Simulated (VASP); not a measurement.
An input for the unnamed code (written as the equivalent of a VASP run, and not itself run):

Unnamed-code input:
```yaml
crystal:
  lattice:
    - [3.5539806, 0.0000000, 0.0000000]
    - [-1.7769903, 3.0778376, 0.0000000]
    - [0.0000000, 0.0000000, 6.2905019]
  atoms:
    - { symbol: Ti, position: [0.0000000, 0.0000000, 1.0000000] }
    - { symbol: Se, position: [0.3333330, 0.6666670, 0.2417863] }
    - { symbol: Se, position: [0.6666670, 0.3333330, 0.7582137] }
kpoints:
  mp_grid: { grid: [9, 9, 5] }
hamiltonian:
  xc: r2scan
  pseudopotentials: { kind: paw }
scf:
  occupations: { method: methfessel_paxton, width: 0.1 }
  max_iter: 100
relax:
  max_steps: 60
  f_tol: 0.02
  cell: {}
output: { forces: true, stress: true, eigenvalues: true }
```

Question: Translate this input to VASP (INCAR, KPOINTS, POSCAR, choice of POTCAR).

Answer: This is not unique; one that fits is 
### INCAR
```
ENCUT  =  480   ! plane-wave cut-off (eV)
ISMEAR  =  1
IBRION  =  2   ! conjugate gradients
EDIFF  =  1E-6   ! SCF stop (eV)
LCHARG  =  F
SYSTEM  =  TiSe2
LWAVE  =  F
LMAXMIX  =  4
ALGO  =  Normal   ! blocked Davidson
ISIF  =  3   ! ions, shape and volume
LASPH  =  T   ! aspherical one-centre terms
PREC  =  Accurate
NELM  =  100
METAGGA  =  R2SCAN
EDIFFG  =  -0.02   ! ionic stop
SIGMA  =  0.1   ! width (eV)
NSW  =  60
LREAL  =  F   ! projection in real space or not
LMIXTAU  =  T
```

### KPOINTS
```
Automatic
0
G
  9 9 5
0 0 0
```

**POSCAR**
```
TiSe2
1
    3.5539806453    -0.0000000000    -0.0000000000
   -1.7769903226     3.0778375946    -0.0000000000
   -0.0000000000    -0.0000000000     6.2905019086
Ti Se
1 2
Direct
  0.0000000000   0.0000000000   1.0000000000
  0.3333330000   0.6666670000   0.2417862940
  0.6666670000   0.3333330000   0.7582137060
```

POTCAR, in this order: Ti_sv Se (PBE.64 set). Program: vasp_std.

The two are equivalent in intent, not identical: each code has its own PAW files, so the cut-off isn't converted (ENCUT is set for VASP's; basis.ecutwfc is left out, and the unnamed code then takes the one that its files recommend); the unnamed code stops its SCF on the density residual and VASP on the energy change (EDIFF).

The compound is TiSe2 in the 1T layered structure. This run relaxes it. Symmetry was kept, so distortions that lower it aren't found. The start is the result of an earlier pass.
